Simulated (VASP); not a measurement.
The input below asks for HSE06 screened hybrid (exact exchange on a k-mesh reduced by 3x3x1) with D3 dispersion (Becke-Johnson damping), VASP's PBE PAW potentials (set 64) (plane waves; VASP 6.6.1).

VASP ran on this input.

INCAR:
```
SYSTEM=MoS2, 3 layers
PREC=Normal; ENCUT=400; LREAL=.FALSE.
LASPH=.TRUE.; ISYM=3; SYMPREC=1E-4
EDIFF=1E-5; NELM=50; NELMIN=4
ALGO=Normal; LMAXMIX=4
ISMEAR=0; SIGMA=0.05
GGA=PE; IVDW=12; LHFCALC=.TRUE.
AEXX=0.25; HFSCREEN=0.2; PRECFOCK=Fast
ISIF=0
LWAVE=.FALSE.; LCHARG=.FALSE.; LVHAR=.TRUE.
NKREDX=3; NKREDY=3
```

**POSCAR**
```
MoS2, 3 layers
1
    3.1554178835    -0.0000000000     0.0000000000
   -1.5777089418     2.7326717938    -0.0000000000
   -0.0000000000     0.0000000000    31.5648738310
Mo S
3 6
Direct
  0.6666670000   0.3333330000   0.3047081789
  0.6666670000   0.3333330000   0.6952918211
  0.3333330000   0.6666670000   0.5000000000
  0.3333330000   0.6666670000   0.3543332797
  0.3333330000   0.6666670000   0.2550036963
  0.6666670000   0.3333330000   0.5496490355
  0.3333330000   0.6666670000   0.7449963037
  0.3333330000   0.6666670000   0.6456667203
  0.6666670000   0.3333330000   0.4503509645
```

File KPOINTS:
```
Automatic mesh
0
Gamma
12 12 1
0 0 0
```

POTCAR, in this order: Mo S (PBE.64 set). Program: vasp_std. Read from the step before: WAVECAR.

The run wrote:

File stdout:
```
 POSCAR found type information on POSCAR MoS
 POSCAR found :  2 types and       9 ions
 Reading from existing POTCAR
 Reading from existing POTCAR

 -----------------------------------------------------------------------------
|                                                                             |
|     EEEEEEE  RRRRRR   RRRRRR   OOOOOOO  RRRRRR      ###     ###     ###     |
|     E        R     R  R     R  O     O  R     R     ###     ###     ###     |
|     E        R     R  R     R  O     O  R     R     ###     ###     ###     |
|     EEEEE    RRRRRR   RRRRRR   O     O  RRRRRR       #       #       #      |
|     E        R   R    R   R    O     O  R   R                               |
|     E        R    R   R    R   O     O  R    R      ###     ###     ###     |
|     EEEEEEE  R     R  R     R  OOOOOOO  R     R     ###     ###     ###     |
|                                                                             |
|     Unsupported xc functional, please specify VDW_S6, VDW_S8, VDW_A1        |
|     and VDW_A2 in the INCAR file.                                           |
|                                                                             |
|       ---->  I REFUSE TO CONTINUE WITH THIS SICK JOB ... BYE!!! <----       |
|                                                                             |
 -----------------------------------------------------------------------------
```

VASP stops with an error: Unsupported xc functional, please specify VDW_S6, VDW_S8, VDW_A1 and VDW_A2 in the INCAR file. ----> I REFUSE TO CONTINUE WITH THIS SICK JOB ... BYE!!! <----

The input asks for exact exchange on a reduced mesh (NKRED), but the run stopped before computing any energy.

The cell is a sheet with vacuum, built from MoS2 (2H layered).
